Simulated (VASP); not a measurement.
Entries from a set of simulations; values are calculated unless marked as measured.

### RbMgF3 (001), MgF2 faces, 3 units: relaxation and electronic structure

The cell holds 18 atoms: 4 Mg, 11 F and 3 Rb. Cell: a = 4.060 Å, b = 4.060 Å, c = 30.180 Å, α = 90.0°, β = 90.0°, γ = 90.0°. It derives from RbMgF3 (perovskite RbMgF3). Vacuum lies along c.

```yaml
method: PBE; plane waves and PAW (Mg, F, Rb_pv) (and 1 further level or step)
program: VASP 6.6.1
settings_of_one_run: PAW datasets (Mg, F, Rb_pv), PAW release PBE 64, 6×6×1 k-mesh, ENCUT 400 eV, ISMEAR 0, SIGMA 0.05 eV
notes: Values taken over the cell’s volume include its vacuum. Semilocal band edges put the ionisation potential too low and the gap too small. The cell in the plane was kept as given and was not relaxed here.
ionisation_potential_of_the_clean_slab: 7.51 eV
polarisability_per_area_of_the_slab_or_monolayer: 0.656 Å
```

The ionisation potential is 7.51 eV at both faces. The slab's composition differs from the bulk's (RbMgF3).

Wall times in the study that this comes from, which may hold more runs than are used here (VASP, PBE, Rb3Mg4F11, 18 atoms, k-mesh 6×6×1, cutoff 400 eV), all on 4 MPI ranks of Intel Xeon Platinum 8488C (Sapphire Rapids), shared host:

| run | runs | wall time |
| --- | --- | --- |
| relaxation of atoms | 1 | 6.5 min |
| SCF and DOS | 1 | 54 s |
| SCF | 3 | 46 s each |

[Lines on the potential files, build, host, timing and source positions are cut from VASP's logs without a mark.]

[Logs are printed without paths, hosts, clocks, repeated set-up lines and the standing remarks that a program may print on its own settings, such as how far it seeks lower states.]

[Hosts, paths, dates, database ids (printed as entryN), source tags and the programs' standing remarks are cut or masked in the printed files.]

[Runs that stopped without an error message from VASP are left out.]

[In band tables of VASP the shares of atoms and orbitals are scaled to a sum of 1 inside the atoms' spheres.]
